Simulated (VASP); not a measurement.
# GePd (Pm-3m) in VASP: further runs, part 2 of 2

VASP 6.6.1. Earlier steps stand in the parts before.

### 3 Single point, PBEsol

INCAR

```
PREC = Accurate
ENCUT = 500
EDIFF = 1E-6
ISMEAR = -1
SIGMA = 0.05
LREAL = F
LASPH = T
NELM = 120
ALGO = Normal
ISIF = 2
LWAVE = F
LCHARG = T
GGA = PS
LELF = T
LVHAR = T
NBANDS = 19
GGA_COMPAT = F
```

KPOINTS

```
regular mesh
0
Gamma
  5 5 5
```

POSCAR

```
GePd
1.0
    3.1716700000      0.0000000000      0.0000000000
    0.0000000000      3.1716700000      0.0000000000
    0.0000000000      0.0000000000      3.1716700000
Ge Pd
1 1
Direct
    0.0000000000      0.0000000000      0.0000000000
    0.5000000000      0.5000000000      0.5000000000
```

Potentials or basis: VASP PAW PBE potentials, release 64 (Ge_d, Pd).

The run is started by

```sh
> cat potpaw_PBE.64/Ge_d/POTCAR potpaw_PBE.64/Pd/POTCAR > POTCAR
> mpirun -np 1 vasp_std > vasp.out
```

OUTCAR:

```text
PREC = Accurate
   ENCUT = 500
   EDIFF = 1E-6
   ISMEAR = -1
   LREAL = F
   LASPH = T
   NELM = 120
   ISIF = 2
   GGA = PS

 ion  position               nearest neighbor table
   1  0.000  0.000  0.000-   2 2.75   2 2.75   2 2.75   2 2.75   2 2.75   2 2.75   2 2.75   2 2.75

   2  0.500  0.500  0.500-   1 2.75   1 2.75   1 2.75   1 2.75   1 2.75   1 2.75   1 2.75   1 2.75

  LATTYP: Found a simple cubic cell.
 ALAT       =     3.1716700000

  Lattice vectors:

 A1 = (   3.1716700000,   0.0000000000,   0.0000000000)
 A2 = (   0.0000000000,   3.1716700000,   0.0000000000)
 A3 = (   0.0000000000,   0.0000000000,   3.1716700000)

Analysis of symmetry for initial positions (statically):
=====================================================================
 Subroutine PRICEL returns:
 Original cell was already a primitive cell.

 Routine SETGRP: Setting up the symmetry group for a
 simple cubic supercell.
[... 145 lines left out ...]
  ---------------------------------------------------
  ext. energy  EPLUGINS =         0.00000000
  ---------------------------------------------------
  free energy    TOTEN  =       -11.50739417 eV

  energy without entropy =      -11.50064319  energy(sigma->0) =      -11.50401868

 E-fermi :   8.6797     XC(G=0): -12.6013

 val. band max:        8.6510265876   @ k =   0.2000   0.0000   0.0000
 cond. band min:       8.9175282242   @ k =   0.4000   0.4000   0.0000
 fundamental gap:      0.2665016366
 Fermi energy:         8.6797196013

 k-point     1 :       0.0000    0.0000    0.0000
  band No.  band energies     occupation
      1     -15.8643      2.00000
      2     -15.8643      2.00000
      3     -15.8124      2.00000
      4     -15.8124      2.00000
      5     -15.8124      2.00000
      6      -3.1802      2.00000
[... 197 lines left out ...]
      6       1.5940      2.00000
[... 11 lines left out ...]
     18      18.5178      0.00000
     19      30.4001      0.00000

------------------------ aborting loop because EDIFF is reached ----------------------------------------

  FORCE on cell =-STRESS in cart. coord.  units (eV):
  Direction    XX          YY          ZZ          XY          YZ          ZX
  --------------------------------------------------------------------------------------
  -------------------------------------------------------------------------------------
  Total       -1.5503777     -1.5503777     -1.5503777      0.0000000      0.0000000      0.0000000
  in kB      -77.8545723    -77.8545723    -77.8545723      0.0000000      0.0000000      0.0000000
  external PRESSURE =     -77.8545723 kB  Pullay stress =       0.0000000 kB

 VOLUME and BASIS-vectors are now :
 -----------------------------------------------------------------------------
  energy-cutoff  :      500.00
  volume of cell :       31.91
      direct lattice vectors                 reciprocal lattice vectors
     3.171670000  0.000000000  0.000000000     0.315291313  0.000000000  0.000000000
     0.000000000  3.171670000  0.000000000     0.000000000  0.315291313  0.000000000
     0.000000000  0.000000000  3.171670000     0.000000000  0.000000000  0.315291313

 POSITION                                       TOTAL-FORCE (eV/Angst)
 -----------------------------------------------------------------------------------
      0.00000      0.00000      0.00000         0.000000      0.000000      0.000000
      1.58584      1.58584      1.58584         0.000000      0.000000      0.000000
 -----------------------------------------------------------------------------------
    total drift:                                0.000000      0.000000     -0.000000

  FREE ENERGIE OF THE ION-ELECTRON SYSTEM (eV)
  ---------------------------------------------------
  free  energy   TOTEN  =       -11.5073941743 eV

  energy  without entropy=      -11.5006431925  energy(sigma->0) =      -11.50401868
```

stdout:

```text
POSCAR found type information on POSCAR GePd
 POSCAR found :  2 types and       2 ions
 scaLAPACK will be used
 -----------------------------------------------------------------------------
|                                                                             |
|                                                                             |
|     You enforced a specific xc type in the INCAR file but a different       |
|     I HOPE YOU KNOW WHAT YOU ARE DOING!                                     |
|                                                                             |
 -----------------------------------------------------------------------------

 LDA part: xc-table for (Slater+PW92), standard interpolation
 POSCAR, INCAR and KPOINTS ok, starting setup
 FFT: planning ... GRIDC
 FFT: planning ... GRID_SOFT
 FFT: planning ... GRID
 WAVECAR not read
 entering main loop
```

It took 6.1 s on 1 thread of Intel Xeon Platinum 8259CL at 2.50GHz (Skylake/Cascade Lake), shared host; peak memory 0.14 GiB.

Results:

```
Free energy            : -11.5074 eV
Pressure               : -7.8 GPa
Band gap on the k mesh : zero (band 12 reaches 11.15 eV, above the bottom of band 13 at 8.47 eV)
```

Caveat: the k points lie up to 0.40 Å⁻¹ apart; the PAW data sets were made with another functional, which shifts forces and pressure a little.

### 4 Single point, RPBE

INCAR

```
SYSTEM = GePd
ALGO = Normal
EDIFF = 1E-6
ENCUT = 500
GGA = RP
GGA_COMPAT = .FALSE.
ISIF = 2
ISMEAR = -1
LASPH = .TRUE.
LCHARG = .FALSE.
LREAL = .FALSE.
LWAVE = .FALSE.
NBANDS = 19
NELM = 120
PREC = Accurate
SIGMA = 0.05
```

KPOINTS

```
k-points
0
G
  5 5 5
  0 0 0
```

POSCAR is that of step 3.

Potentials or basis: VASP PAW PBE potentials, release 64 (Ge_d, Pd).

The run is started by

```sh
> cat potpaw_PBE.64/Ge_d/POTCAR potpaw_PBE.64/Pd/POTCAR > POTCAR
> mpirun -np 1 vasp_std > vasp.out
```

OUTCAR:

```text
SYSTEM = GePd
   EDIFF = 1E-6
   ENCUT = 500
   GGA = RP
   ISIF = 2
   ISMEAR = -1
   LASPH = .TRUE.
   LREAL = .FALSE.
   NELM = 120
   PREC = Accurate

 ion  position               nearest neighbor table
   1  0.000  0.000  0.000-   2 2.75   2 2.75   2 2.75   2 2.75   2 2.75   2 2.75   2 2.75   2 2.75

   2  0.500  0.500  0.500-   1 2.75   1 2.75   1 2.75   1 2.75   1 2.75   1 2.75   1 2.75   1 2.75

  LATTYP: Found a simple cubic cell.
 ALAT       =     3.1716700000

  Lattice vectors:

[... 390 lines left out ...]
------------------------ aborting loop because EDIFF is reached ----------------------------------------

  FORCE on cell =-STRESS in cart. coord.  units (eV):
  Direction    XX          YY          ZZ          XY          YZ          ZX
  --------------------------------------------------------------------------------------
  -------------------------------------------------------------------------------------
  Total        0.3500900      0.3500900      0.3500900     -0.0000000      0.0000000     -0.0000000
  in kB       17.5803009     17.5803009     17.5803009     -0.0000000      0.0000000     -0.0000000
  external PRESSURE =      17.5803009 kB  Pullay stress =       0.0000000 kB

 VOLUME and BASIS-vectors are now :
 -----------------------------------------------------------------------------
  energy-cutoff  :      500.00
  volume of cell :       31.91
      direct lattice vectors                 reciprocal lattice vectors
     3.171670000  0.000000000  0.000000000     0.315291313  0.000000000  0.000000000
     0.000000000  3.171670000  0.000000000     0.000000000  0.315291313  0.000000000
     0.000000000  0.000000000  3.171670000     0.000000000  0.000000000  0.315291313

 POSITION                                       TOTAL-FORCE (eV/Angst)
 -----------------------------------------------------------------------------------
      0.00000      0.00000      0.00000         0.000000      0.000000      0.000000
      1.58584      1.58584      1.58584         0.000000      0.000000      0.000000
 -----------------------------------------------------------------------------------
    total drift:                                0.000000      0.000000     -0.000000

  FREE ENERGIE OF THE ION-ELECTRON SYSTEM (eV)
  ---------------------------------------------------
  free  energy   TOTEN  =        -9.3052181403 eV

  energy  without entropy=       -9.2988082095  energy(sigma->0) =       -9.30201317
```

stdout:

```text
POSCAR found type information on POSCAR GePd
 POSCAR found :  2 types and       2 ions
 scaLAPACK will be used
 -----------------------------------------------------------------------------
|                                                                             |
|                                                                             |
|     You enforced a specific xc type in the INCAR file but a different       |
|     I HOPE YOU KNOW WHAT YOU ARE DOING!                                     |
|                                                                             |
 -----------------------------------------------------------------------------

 LDA part: xc-table for (Slater+PW92), standard interpolation
 POSCAR, INCAR and KPOINTS ok, starting setup
 FFT: planning ... GRIDC
 FFT: planning ... GRID_SOFT
 FFT: planning ... GRID
 WAVECAR not read
 entering main loop
```

Run time: 5.7 s. Hardware: 1 thread of Intel Xeon Platinum 8259CL at 2.50GHz (Skylake/Cascade Lake), shared host; peak memory 0.13 GiB.

What came out:

```yaml
Free_energy: -9.3052 eV
Pressure: 1.8 GPa
Band_gap_on_the_k_mesh: zero (band 12 reaches 11.46 eV, above the bottom of band 13 at 8.74 eV)
```

Levels at points of the mesh, in eV from the Fermi level:
```csv
k point,band 10,band 11,band 12,band 13,band 14,band 15
"(0.00, 0.00, 0.00)",-2.16,-2.16,2.48,2.48,2.48,6.61
```

Caveat: the k points lie up to 0.40 Å⁻¹ apart; the PAW data sets were made with another functional, which shifts forces and pressure a little.

### 5 Single point, revPBE

INCAR

```
ALGO = Normal
EDIFF = 1E-6
ENCUT = 500
GGA = RE
GGA_COMPAT = False
ISIF = 2
ISMEAR = -1
LASPH = True
LCHARG = False
LREAL = False
LWAVE = False
NBANDS = 19
NELM = 120
PREC = Accurate
SIGMA = 0.05
```

KPOINTS

```
k-points
0
Gamma
  5 5 5
```

POSCAR is that of step 4.

The run is started by

```sh
> cat potpaw_PBE.64/Ge_d/POTCAR potpaw_PBE.64/Pd/POTCAR > POTCAR
> mpirun -np 1 vasp_std > vasp.out
```

It took 6.1 s on 1 thread of Intel Xeon Platinum 8259CL at 2.50GHz (Skylake/Cascade Lake), shared host; peak memory 0.14 GiB.

Results (log left out):

| Item | Value |
| --- | --- |
| Free energy | -9.4886 eV |
| Pressure | 0.9 GPa |
| Band gap on the k mesh | zero (band 12 reaches 11.43 eV, above the bottom of band 13 at 8.71 eV) |

Levels at points of the mesh, in eV from the Fermi level:
```tsv
k point	band 8	band 9	band 10	band 11	band 12	band 13	band 14	band 15	band 16	band 17
(0.00, 0.00, 0.00)	-4.06	-2.16	-2.16	-2.16	2.48	2.48	2.48	6.59	9.52	9.52
```

Caveat: the k points lie up to 0.40 Å⁻¹ apart; the PAW data sets were made with another functional, which shifts forces and pressure a little.

### 6 Single point, BLYP

INCAR

```
SYSTEM = GePd
PREC = Accurate ; ENCUT = 500
EDIFF = 1E-6 ; ISMEAR = -1
SIGMA = 0.05 ; LREAL = .FALSE.
LASPH = .TRUE. ; NELM = 120
ALGO = Normal ; ISIF = 2
LWAVE = .FALSE. ; LCHARG = .TRUE.
GGA = B5 ; ALDAX = 1.0
AGGAX = 1.0 ; AGGAC = 1.0
ALDAC = 0.0 ; LELF = .TRUE.
LVHAR = .TRUE. ; NBANDS = 19
GGA_COMPAT = .FALSE.
```

KPOINTS

```
Automatic mesh
0
G
  5 5 5
  0 0 0
```

POSCAR is that of step 5.

Potentials or basis: VASP PAW PBE potentials, release 64 (Ge_d, Pd).

The run is started by

```sh
> cat potpaw_PBE.64/Ge_d/POTCAR potpaw_PBE.64/Pd/POTCAR > POTCAR
> mpirun -np 1 vasp_std > vasp.out
```

Wall time 14 s (1 thread of Intel Xeon Platinum 8259CL at 2.50GHz (Skylake/Cascade Lake), shared host); peak memory 0.14 GiB.

Results (log left out):

- Free energy: -8.3507 eV
- Pressure: 8.1 GPa
- Band gap on the k mesh: zero (band 12 reaches 11.78 eV, above the bottom of band 13 at 9.16 eV)

Levels at points of the mesh, in eV from the Fermi level:
| k point | band 8 | band 9 | band 10 | band 11 | band 12 | band 13 | band 14 | band 15 | band 16 | band 17 |
| --- | --- | --- | --- | --- | --- | --- | --- | --- | --- | --- |
| (0.00, 0.00, 0.00) | -4.04 | -2.19 | -2.19 | -2.19 | 2.42 | 2.42 | 2.42 | 6.30 | 9.91 | 9.91 |

Caveat: the k points lie up to 0.40 Å⁻¹ apart; the PAW data sets were made with another functional, which shifts forces and pressure a little.

### 7 Summary

```csv
level,gap on the mesh (eV),pressure (GPa)
PBE,none,-1.4
PBEsol,none,-7.8
RPBE,none,1.8
revPBE,none,0.9
BLYP,none,8.1
```

Alike in all rows: task single point; potentials or basis VASP PAW PBE potentials, release 64 (Ge_d, Pd); no spin polarisation; cell as given; k mesh 5 × 5 × 5; cutoff (eV) 500; smearing fermi-dirac 0.05 eV.

Caveats: all runs use coarse meshes; the PAW data sets were made with another functional, which shifts forces and pressure a little (some runs).

Total energies depend on the potentials used, so only differences within one code and one set of settings carry meaning.
